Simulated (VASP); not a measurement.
# ScBiO3 (P6_3/mmc) in VASP: a series of runs

The runs below take ScBiO3 through single point, with PBEsol.

Program: VASP 6.6.1. These are calculated values, not measurements. Logs are shortened: lines on timing, memory, paths and dates and some standing lists are left out, and cuts for length are marked.

### 1 The cell of the first run

Symmetry: P6_3/mmc, No. 194, hexagonal system. Conventional cell: a = 5.400 Å, b = 5.400 Å, c = 5.138 Å, α = 90.00°, β = 90.00°, γ = 120.00°. Sc (site symmetry -3m) has 6 O at 2.05 Å and 2 Sc at 2.57 Å within 2.7 Å. Bi (site symmetry -6m2) has 12 O at 2.70 to 2.98 Å and 6 Sc at 3.37 Å within 3.6 Å. O (site symmetry mm2) has 2 Sc at 2.05 Å and 2 O at 2.63 Å within 2.7 Å.

### 2 Single point, PBEsol

INCAR

```
SYSTEM = ScBiO3
PREC = Accurate
ENCUT = 520
EDIFF = 1E-6
ISMEAR = 0
SIGMA = 0.1
LREAL = .False.
LASPH = .True.
NELM = 80
ALGO = Normal
ISIF = 2
LWAVE = .False.
LCHARG = .True.
GGA = PS
LELF = .True.
LVHAR = .True.
NBANDS = 55
```

KPOINTS

```
Automatic mesh
0
Gamma
  6 6 4
  0 0 0
```

POSCAR

```
ScBiO3
1.0
    5.4000094971      0.0000000000      0.0000000000
   -2.7000047486      4.6765454052      0.0000000000
    0.0000000000      0.0000000000      5.1378398273
Sc Bi O
2 2 6
Direct
    0.0000000000      0.0000000000      0.5000000000
    0.0000000000      0.0000000000      0.0000000000
    0.3333333333      0.6666666667      0.7500000000
    0.6666666667      0.3333333333      0.2500000000
    0.1709852712      0.3419705424      0.2500000000
    0.8290147288      0.1709852712      0.7500000000
    0.8290147288      0.6580294576      0.7500000000
    0.1709852712      0.8290147288      0.2500000000
    0.6580294576      0.8290147288      0.2500000000
    0.3419705424      0.1709852712      0.7500000000
```

Potentials or basis: VASP PAW PBE potentials, release 64 (Sc_sv, Bi_d, O).

Launch:

```
$ cat potpaw_PBE.64/Sc_sv/POTCAR potpaw_PBE.64/Bi_d/POTCAR potpaw_PBE.64/O/POTCAR > POTCAR
$ mpirun -np 1 vasp_std > vasp.out
```

OUTCAR:

```text
SYSTEM = ScBiO3
   PREC = Accurate
   ENCUT = 520
   EDIFF = 1E-6
   ISMEAR = 0
   LREAL = .False.
   LASPH = .True.
   NELM = 80
   ISIF = 2
   GGA = PS

 ion  position               nearest neighbor table
   1  0.000  0.000  0.500-   9 2.05  10 2.05   6 2.05   8 2.05   7 2.05   5 2.05   2 2.57   2 2.57
                             4 3.37   3 3.37   4 3.37   3 3.37   4 3.37   3 3.37
   2  0.000  0.000  0.000-   9 2.05  10 2.05   6 2.05   8 2.05   7 2.05   5 2.05   1 2.57   1 2.57
                             4 3.37   3 3.37   4 3.37   3 3.37   4 3.37   3 3.37
   3  0.333  0.667  0.750-   7 2.70  10 2.70   6 2.70   6 2.70   7 2.70  10 2.70   1 3.37   2 3.37
                             1 3.37   2 3.37   1 3.37   2 3.37
   4  0.667  0.333  0.250-   5 2.70   9 2.70   8 2.70   8 2.70   5 2.70   9 2.70   1 3.37   2 3.37
                             1 3.37   2 3.37   1 3.37   2 3.37
   5  0.171  0.342  0.250-   1 2.05   2 2.05   4 2.70   4 2.70
   6  0.829  0.171  0.750-   1 2.05   2 2.05   3 2.70   3 2.70
   7  0.829  0.658  0.750-   1 2.05   2 2.05   3 2.70   3 2.70
   8  0.171  0.829  0.250-   1 2.05   2 2.05   4 2.70   4 2.70
   9  0.658  0.829  0.250-   1 2.05   2 2.05   4 2.70   4 2.70
  10  0.342  0.171  0.750-   1 2.05   2 2.05   3 2.70   3 2.70

  LATTYP: Found a hexagonal cell.
 ALAT       =     5.4000094971
 C/A-ratio  =     0.9514501465

  Lattice vectors:

 A1 = (   5.4000094971,   0.0000000000,   0.0000000000)
 A2 = (  -2.7000047486,   4.6765454052,   0.0000000000)
 A3 = (   0.0000000000,   0.0000000000,   5.1378398273)

Analysis of symmetry for initial positions (statically):
=====================================================================
 Subroutine PRICEL returns:
 Original cell was already a primitive cell.

 Routine SETGRP: Setting up the symmetry group for a
 hexagonal supercell.

 Subroutine GETGRP returns: Found 24 space group operations
 (whereof 12 operations were pure point group operations)
 out of a pool of 24 trial point group operations.

The static configuration has the point symmetry D_3d.
 The point group associated with its full space group is D_6h.

Analysis of symmetry for dynamics (positions and initial velocities):
=====================================================================
 Subroutine PRICEL returns:
 Original cell was already a primitive cell.

 Routine SETGRP: Setting up the symmetry group for a
 hexagonal supercell.

 Subroutine GETGRP returns: Found 24 space group operations
 (whereof 12 operations were pure point group operations)
 out of a pool of 24 trial point group operations.

The dynamic configuration has the point symmetry D_3d.
 The point group associated with its full space group is D_6h.

 Subroutine INISYM returns: Found 24 space group operations
 (whereof 12 operations are pure point group operations),
 and found     1 'primitive' translations

----------------------------------------------------------------------------------------

                                     Primitive cell

  volume of cell :     129.7479

  direct lattice vectors                    reciprocal lattice vectors
     5.400009497  0.000000000  0.000000000     0.185184859  0.106916528  0.000000000
    -2.700004749  4.676545405  0.000000000     0.000000000  0.213833057  0.000000000
     0.000000000  0.000000000  5.137839827     0.000000000  0.000000000  0.194634328

  length of vectors
     5.400009497  5.400009497  5.137839827     0.213833057  0.213833057  0.194634328

  position of ions in fractional coordinates (direct lattice)
     0.000000000  0.000000000  0.500000000
     0.000000000  0.000000000  0.000000000
     0.333333333  0.666666667  0.750000000
     0.666666667  0.333333333  0.250000000
     0.170985271  0.341970542  0.250000000
     0.829014729  0.170985271  0.750000000
     0.829014729  0.658029458  0.750000000
     0.170985271  0.829014729  0.250000000
     0.658029458  0.829014729  0.250000000
     0.341970542  0.170985271  0.750000000

  ion indices of the primitive-cell ions
   primitive index   ion index
                 1           1
                 2           2
                 3           3
                 4           4
                 5           5
                 6           6
                 7           7
                 8           8
                 9           9
                10          10

----------------------------------------------------------------------------------------

 KPOINTS: Automatic mesh

Automatic generation of k-mesh.
 Grid dimensions read from file:
 generate k-points for:    6    6    4

 Generating k-lattice:

  Cartesian coordinates                     Fractional coordinates (reciprocal lattice)
     0.030864143  0.017819421  0.000000000     0.166666667  0.000000000  0.000000000
     0.000000000  0.035638843  0.000000000     0.000000000  0.166666667  0.000000000
     0.000000000  0.000000000  0.048658582     0.000000000  0.000000000  0.250000000

  Length of vectors
     0.035638843  0.035638843  0.048658582

  Shift w.r.t. Gamma in fractional coordinates (k-lattice)
     0.000000000  0.000000000  0.000000000

 Subroutine IBZKPT returns following result:
 ===========================================

 Found     21 irreducible k-points:

 Following reciprocal coordinates:
            Coordinates               Weight
  0.000000  0.000000  0.000000      1.000000
  0.166667 -0.000000  0.000000      6.000000
  0.333333 -0.000000  0.000000      6.000000
  0.500000 -0.000000  0.000000      3.000000
  0.166667  0.166667  0.000000      6.000000
  0.333333  0.166667  0.000000     12.000000
[... 13 lines left out ...]
  0.333333  0.166667  0.500000     12.000000
  0.333333  0.333333  0.500000      2.000000
   k-points           NKPTS =     21   k-points in BZ     NKDIM =     21   number of bands    NBANDS=     55
   number of dos      NEDOS =    301   number of ions     NIONS =     10
   total plane-waves  NPLWV =  64000
   dimension x,y,z NGX =    40 NGY =   40 NGZ =   40
   dimension x,y,z NGXF=    80 NGYF=   80 NGZF=   80
   ions per type =               2   2   6
   NGX,Y,Z   is equivalent  to a cutoff of  12.31, 12.31, 12.94 a.u.
   NGXF,Y,Z  is equivalent  to a cutoff of  24.63, 24.63, 25.89 a.u.
 SYSTEM =  ScBiO3
   PREC   = accura    normal or accurate (medium, high low for compatibility)
   ISTART =      0    job   : 0-new  1-cont  2-samecut
   ICHARG =      2    charge: 1-file 2-atom 10-const
   ISPIN  =      1    spin polarized calculation?
   LNONCOLLINEAR =      F non collinear calculations
   LSORBIT =      F    spin-orbit coupling
   LASPH  =      T    aspherical Exc in radial PAW
   ENCUT  =  520.0 eV  38.22 Ry    6.18 a.u.  10.04 10.04  9.55*2*pi/ulx,y,z
   NELM   =     80;   NELMIN=  2; NELMDL= -5     # of ELM steps
   EDIFF  = 0.1E-05   stopping-criterion for ELM
   LREAL  =      F    real-space projection
   EDIFFG = 0.1E-04   stopping-criterion for IOM
   NSW    =      0    number of steps for IOM
   IBRION =     -1    ionic relax: 0-MD 1-quasi-New 2-CG
   NFREE  =      0    steps in history (QN), initial steepest desc. (CG)
   ISIF   =      2    stress and relaxation
   ISYM   =      2    0-nonsym 1-usesym 2-fastsym
   POTIM  = 0.5000    time-step for ionic-motion
   TEBEG  =    0.0;   TEEND  =   0.0 temperature during run
   PSTRESS=    0.0 pullay stress
   NELECT =      88.0000    total number of electrons
   NUPDOWN=      -1.0000    fix difference up-down
   EMIN   =  10.00;   EMAX   =-10.00  energy-range for DOS
   EFERMI =   0.00;   METHOD = LEGACY
   ISMEAR =     0;   SIGMA  =   0.10  broadening in eV -4-tet -1-fermi 0-gaus
   EFERMI_NEDOS =   21; number of points for ismear=-14 and -15
   IALGO  =     38    algorithm
   IMIX   =      4    mixing-type and parameters
     AMIX     =   0.40;   BMIX     =  1.00
     AMIX_MAG =   1.60;   BMIX_MAG =  1.00
  volume/ion in A,a.u.               =      12.97        87.56
  Fermi-wavevector in a.u.,A,eV,Ry     =   1.438365  2.718115 28.148993  2.068893
  Thomas-Fermi vector in A             =   2.557339
   LORBIT       =      0    0 simple, 1 ext, 2 COOP (PROOUT), +10 PAW based schemes
   GGA     = PS    functional components
   LHFCALC =     F    Hartree Fock is set to
   AEXX    =    0.0000 exact exchange contribution
   IVDW    =     0    specifies the selected vdW correction
   LEPSILON=     F    determine dielectric tensor
   LRPA    =     F    only Hartree local field effects (RPA)
 non-spin polarized calculation
 Gauss-broadening in eV      SIGMA  =   0.10
  energy-cutoff  :      520.00
  volume of cell :      129.75
 maximum number of plane-waves:      3514
   NGX = 21   NGY = 21   NGZ = 19

 number of electron      88.0000011 magnetization

 Free energy of the ion-electron system (eV)
  ---------------------------------------------------
  ext. energy  EPLUGINS =         0.00000000
  ---------------------------------------------------
  free energy    TOTEN  =       -71.18269216 eV

  energy without entropy =      -71.18269216  energy(sigma->0) =      -71.18269216

 E-fermi :   5.9090     XC(G=0): -11.5917

 val. band max:        5.4233340509   @ k =   0.5000  -0.0000   0.0000
 cond. band min:       6.4249951447   @ k =   0.5000  -0.0000   0.0000
 fundamental gap:      1.0016610938
 Fermi energy:         5.9090028231

 k-point     1 :       0.0000    0.0000    0.0000
  band No.  band energies     occupation
      1     -41.4125      2.00000
      2     -41.0906      2.00000
      3     -21.4268      2.00000
      4     -20.4675      2.00000
      5     -20.4675      2.00000
      6     -19.9696      2.00000
[... 47 lines left out ...]
     54      10.6246      0.00000
     55      10.6246      0.00000

 k-point     2 :       0.1667   -0.0000    0.0000
  band No.  band energies     occupation
      1     -41.4125      2.00000
      2     -41.0906      2.00000
      3     -21.4258      2.00000
      4     -20.4688      2.00000
      5     -20.4668      2.00000
      6     -19.9699      2.00000
[... 1094 lines left out ...]
 k-point    21 :       0.3333    0.3333    0.5000
  band No.  band energies     occupation
      1     -41.2544      2.00000
      2     -41.2544      2.00000
      3     -20.4720      2.00000
      4     -20.4720      2.00000
      5     -20.2297      2.00000
      6     -20.2297      2.00000
[... 47 lines left out ...]
     54      10.9734      0.00000
     55      11.2339      0.00000

------------------------ aborting loop because EDIFF is reached ----------------------------------------

  FORCE on cell =-STRESS in cart. coord.  units (eV):
  Direction    XX          YY          ZZ          XY          YZ          ZX
  --------------------------------------------------------------------------------------
  -------------------------------------------------------------------------------------
  Total        0.2333407      0.2333407      0.8635177     -0.0000000     -0.0000000      0.0000000
  in kB        2.8813819      2.8813819     10.6630529     -0.0000000     -0.0000000      0.0000000
  external PRESSURE =       5.4752722 kB  Pullay stress =       0.0000000 kB

 VOLUME and BASIS-vectors are now :
 -----------------------------------------------------------------------------
  energy-cutoff  :      520.00
  volume of cell :      129.75
      direct lattice vectors                 reciprocal lattice vectors
     5.400009497  0.000000000  0.000000000     0.185184859  0.106916528  0.000000000
    -2.700004749  4.676545405  0.000000000     0.000000000  0.213833057  0.000000000
     0.000000000  0.000000000  5.137839827     0.000000000  0.000000000  0.194634328

 POSITION                                       TOTAL-FORCE (eV/Angst)
 -----------------------------------------------------------------------------------
      0.00000      0.00000      2.56892         0.000000     -0.000000      0.000000
      0.00000      0.00000      0.00000         0.000000     -0.000000      0.000000
     -0.00000      3.11770      3.85338         0.000000     -0.000000     -0.000000
      2.70000      1.55885      1.28446         0.000000     -0.000000     -0.000000
     -0.00000      1.59924      1.28446        -0.000000      0.113778     -0.000000
      4.01503      0.79962      3.85338        -0.098534      0.056889      0.000000
      2.70000      3.07730      3.85338         0.000000     -0.113778      0.000000
     -1.31502      3.87693      1.28446         0.098534     -0.056889     -0.000000
      1.31502      3.87693      1.28446        -0.098534     -0.056889     -0.000000
      1.38498      0.79962      3.85338         0.098534      0.056889      0.000000
 -----------------------------------------------------------------------------------
    total drift:                                0.000000     -0.000000     -0.000000

  FREE ENERGIE OF THE ION-ELECTRON SYSTEM (eV)
  ---------------------------------------------------
  free  energy   TOTEN  =       -71.1826921588 eV

  energy  without entropy=      -71.1826921588  energy(sigma->0) =      -71.18269216
```

It took 2.8 min on 1 thread of Oxide Virtual Turin-like, shared host; peak memory 0.27 GiB.

What came out:

```yaml
Free_energy: -71.1827 eV
Pressure: 0.5 GPa
Largest_force: 0.114 eV/Å
Band_gap_on_the_k_mesh: 1.00 eV, direct
```

Forces in eV/Å, atoms in the order of the input:
```
Sc   0.000  0.000  0.000
Sc   0.000  0.000  0.000
Bi   0.000  0.000  0.000
Bi   0.000  0.000  0.000
O    0.000  0.114  0.000
O   -0.099  0.057  0.000
O    0.000 -0.114  0.000
O    0.099 -0.057  0.000
O   -0.099 -0.057  0.000
O    0.099  0.057  0.000
```

Caveat: the PAW data sets were made with another functional, which shifts forces and pressure a little; spin-orbit coupling is left out, which moves the levels of the heavy elements. A hybrid or GW would open this gap; PBEsol tends to underestimate it.

### 3 Single point, PBEsol

This run uses another cell than the first one, of 14.28 Å³/atom, 1.101 times its volume.

INCAR

```
  PREC = Accurate
  ENCUT = 520
  EDIFF = 1E-7
  ISMEAR = 0
  SIGMA = 0.1
  LREAL = F
  LASPH = T
  NELM = 80
  ALGO = Normal
  ISIF = 2
  LWAVE = F
  LCHARG = F
  GGA = PS
  NBANDS = 55
```

KPOINTS

```
regular mesh
0
Gamma
  6 6 4
```

POSCAR

```
ScBiO3
1.0
    5.7793843500      0.0000000000      0.0000000000
   -2.8896921750      5.0050936653      0.0000000000
    0.0000000000      0.0000000000      4.9376267715
Sc Bi O
2 2 6
Direct
    0.0000000000      0.0000000000      0.5000000000
    0.0000000000      0.0000000000      0.0000000000
    0.3333333333      0.6666666667      0.7500000000
    0.6666666667      0.3333333333      0.2500000000
    0.1460000000      0.2919999999      0.2500000000
    0.8540000000      0.1460000000      0.7500000000
    0.8540000000      0.7080000001      0.7500000000
    0.1460000000      0.8540000000      0.2500000000
    0.7080000001      0.8540000000      0.2500000000
    0.2919999999      0.1460000000      0.7500000000
```

Potentials or basis: VASP PAW PBE potentials, release 64 (Sc_sv, Bi_d, O).

Launch:

```
$ cat potpaw_PBE.64/Sc_sv/POTCAR potpaw_PBE.64/Bi_d/POTCAR potpaw_PBE.64/O/POTCAR > POTCAR
$ mpirun -np 1 vasp_std > vasp.out
```

Wall time 5.8 min (1 thread of Oxide Virtual Turin-like, shared host); peak memory 0.33 GiB.

The run converged. Its results:

* Free energy: -66.7791 eV
* Pressure: 15.0 GPa
* Largest force: 5.710 eV/Å
* Band gap on the k mesh: 0.90 eV, indirect (least direct gap 0.95 eV)

Forces on the atoms (eV/Å):
```
Sc   0.000  0.000  0.000
Sc   0.000  0.000  0.000
Bi   0.000  0.000  0.000
Bi   0.000  0.000  0.000
O    0.000  5.710  0.000
O   -4.945  2.855  0.000
O    0.000 -5.710  0.000
O    4.945 -2.855  0.000
O   -4.945 -2.855  0.000
O    4.945  2.855  0.000
```

Stress tensor (GPa, compression positive):
```
 6.15  0.00  0.00
 0.00  6.15  0.00
 0.00  0.00 32.63
```

Levels at points of the mesh, in eV from the valence-band top:
```csv
k point,band 42,band 43,band 44,band 45,band 46,band 47
"(0.00, 0.00, 0.00)",-0.28,-0.28,-0.09,1.81,2.54,2.63
"(0.50, 0.00, 0.00)",-0.42,-0.31,-0.05,0.90,1.80,1.89
"(0.00, 0.00, 0.50)",0.00,0.00,0.00,1.99,1.99,3.34
"(0.50, 0.00, 0.50)",-0.67,-0.05,-0.05,1.47,1.47,2.21
```

Caveat: the PAW data sets were made with another functional, which shifts forces and pressure a little; spin-orbit coupling is left out, which moves the levels of the heavy elements.

### 4 Single point, PBEsol

INCAR

```
ALGO = Normal
EDIFF = 1E-7
ENCUT = 520
GGA = PS
ISIF = 2
ISMEAR = 0
LASPH = True
LCHARG = True
LELF = True
LREAL = False
LVHAR = True
LWAVE = False
NBANDS = 55
NELM = 100
PREC = Accurate
SIGMA = 0.02
```

KPOINTS

```
k-points
0
Gamma
  6 6 6
```

POSCAR

```
ScBiO3
1.0
    5.3921841899      0.0000000000      0.0000000000
   -2.6960920950      4.6697684903      0.0000000000
    0.0000000000      0.0000000000      5.1456273080
Sc Bi O
2 2 6
Direct
    0.0000000000      0.0000000000      0.5000000000
    0.0000000000      0.0000000000      0.0000000000
    0.3333333333      0.6666666667      0.7500000000
    0.6666666667      0.3333333333      0.2500000000
    0.1710471569      0.3420943139      0.2500000000
    0.8289528431      0.1710471569      0.7500000000
    0.8289528431      0.6579056861      0.7500000000
    0.1710471569      0.8289528431      0.2500000000
    0.6579056861      0.8289528431      0.2500000000
    0.3420943139      0.1710471569      0.7500000000
```

Launch:

```
$ cat potpaw_PBE.64/Sc_sv/POTCAR potpaw_PBE.64/Bi_d/POTCAR potpaw_PBE.64/O/POTCAR > POTCAR
$ mpirun -np 1 vasp_std > vasp.out
```

Run time: 5.7 min. Hardware: 1 thread of Oxide Virtual Turin-like, shared host; peak memory 0.3 GiB.

It converged, with:

```yaml
Free_energy: -71.1854 eV
Pressure: 0.7 GPa
Largest_force: 0.106 eV/Å
Band_gap_on_the_k_mesh: 1.00 eV, direct
```

Forces in eV/Å, atoms in the order of the input:
```
Sc   0.000  0.000  0.000
Sc   0.000  0.000  0.000
Bi   0.000  0.000  0.000
Bi   0.000  0.000  0.000
O    0.000  0.106  0.000
O   -0.092  0.053  0.000
O    0.000 -0.106  0.000
O    0.092 -0.053  0.000
O   -0.092 -0.053  0.000
O    0.092  0.053  0.000
```

Stress tensor (GPa, compression positive):
```
0.64 0.00 0.00
0.00 0.64 0.00
0.00 0.00 0.90
```

Levels at points of the mesh, in eV from the valence-band top:
| k point | band 42 | band 43 | band 44 | band 45 | band 46 | band 47 |
| --- | --- | --- | --- | --- | --- | --- |
| (0.00, 0.00, 0.00) | -0.37 | 0.00 | 0.00 | 3.00 | 3.02 | 3.06 |
| (0.50, 0.00, 0.00) | -0.58 | -0.55 | 0.00 | 1.00 | 2.20 | 2.34 |
| (0.00, 0.00, 0.50) | -0.13 | -0.13 | -0.13 | 2.50 | 2.50 | 5.10 |
| (0.50, 0.00, 0.50) | -1.32 | -0.20 | -0.20 | 1.65 | 1.65 | 2.46 |

Caveat: the PAW data sets were made with another functional, which shifts forces and pressure a little; spin-orbit coupling is left out, which moves the levels of the heavy elements. Expect the measured gap to be larger: semilocal functionals such as PBEsol lack the derivative discontinuity.

### 5 Summary

```csv
cell,k mesh,smearing,gap on the mesh (eV),pressure (GPa),largest force (eV/Å)
"a = 5.400, b = 5.400, c = 5.138 Å, angles 90.0, 90.0, 120.0°, 10 atoms",6 × 6 × 4,gaussian 0.1 eV,1.00,0.5,0.11
"a = 5.779, b = 5.779, c = 4.938 Å, angles 90.0, 90.0, 120.0°, 10 atoms",6 × 6 × 4,gaussian 0.1 eV,0.90,15.0,5.71
"a = 5.392, b = 5.392, c = 5.146 Å, angles 90.0, 90.0, 120.0°, 10 atoms",6 × 6 × 6,gaussian 0.02 eV,1.00,0.7,0.11
```

Alike in all rows: task single point; level PBEsol; potentials or basis VASP PAW PBE potentials, release 64 (Sc_sv, Bi_d, O); no spin polarisation; cutoff (eV) 520.

Caveats: the PAW data sets were made with another functional, which shifts forces and pressure a little; spin-orbit coupling is left out, which moves the levels of the heavy elements.

Total energies depend on the potentials used, so only differences within one code and one set of settings carry meaning.
